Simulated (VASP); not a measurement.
The system is AlC3H9, in a box.

```xyz
13
Lattice="15.2820 0.0000 0.0000 0.0000 15.7820 0.0000 0.0000 0.0000 16.2820" Properties=species:S:1:pos:R:3 pbc="T T T"
Al    7.6498    7.9398    8.1439
C     8.3972    6.6063    9.3788
C     6.0567    8.9743    8.6468
C     8.4934    8.2419    6.3949
H     9.2264    6.0338    8.9360
H     8.7817    7.0850   10.2958
H     7.6318    5.8867    9.7140
H     5.9267    9.8765    8.0295
H     5.1409    8.3699    8.5250
H     6.0776    9.2847    9.7039
H     7.8253    7.9261    5.5750
H     9.4415    7.6965    6.2727
H     8.6937    9.3125    6.2216
```

Base run:

| Quantity | Value |
| --- | --- |
| Program | VASP 6.6.1 |
| Functional | RPBE |
| Potentials or basis | VASP PAW PBE potentials, release 64 (Al, C, H) |
| Cutoff | 400 eV |
| k mesh | 1 × 1 × 1 |
| Occupations | gaussian, width 0.01 eV |
| Spin | no spin polarisation |

Its results: gap between the frontier levels 5.10 eV; largest force 0.112 eV/Å.

Q: The run is repeated on the same cell with these changes: functional from RPBE to optB86b-vdW. What comes out?

A: Gap between the frontier levels 5.01 eV; largest force 0.073 eV/Å.

Caveats: the PAW data sets were made with another functional, which shifts forces and pressure a little.

Wall time of the runs with 13 atoms in the input: RPBE single point, 49 s; optB86b-vdW single point, 11 min. They ran on 4 MPI ranks of Intel Xeon 6975P-C (Granite Rapids). Launch command: `mpirun -np 4 vasp_gam > vasp.out`. This isn't a like-for-like benchmark. The hosts were shared with other jobs.
